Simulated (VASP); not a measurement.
The cell holds one Bi$_{2}$Se$_{3}$ (tetradymite) bilayer, with vacuum along c. Ionisation potential and electron affinity count from the cell's own band edges, surface states included.

Data:

```
CELL_PARAMETERS angstrom
      4.12722     0.00000     0.00000
     -2.06361     3.57428     0.00000
      0.00000     0.00000    32.48523
ATOMIC_POSITIONS crystal
  Bi 0.33333 0.66667 0.29386
  Bi 0.00000 0.00000 0.58787
  Bi 0.00000 0.00000 0.41213
  Bi 0.66667 0.33333 0.70614
  Se 0.00000 0.00000 0.24592
  Se 0.66667 0.33333 0.35312
  Se 0.33333 0.66667 0.46050
  Se 0.66667 0.33333 0.53950
  Se 0.33333 0.66667 0.64688
  Se 0.00000 0.00000 0.75408
```

The numbers are results of PBEsol GGA, VASP's PBE PAW potentials (set 64) (plane waves; VASP), not measurements. Run with 400 eV cut-off, 12×12×1 Γ-centred mesh, Gaussian smearing of 0.050 eV, potentials Bi_d Se.

Unless said otherwise, spin-orbit coupling is left out, though it shifts the bands of the heavy elements here.

Task: Predict its energy to cut it from the bulk, per area, ionisation potential, electron affinity, band gap (on the k-mesh).

Result: 
The energy to cut it from the bulk, per area comes out as 6.7 meV/Å² and the ionisation potential is 5.66 eV. The electron affinity comes out as 5.19 eV and the band gap (on the k-mesh) is 0.46 eV.

The cell is a sheet with vacuum, built from Bi2Se3 (tetradymite).
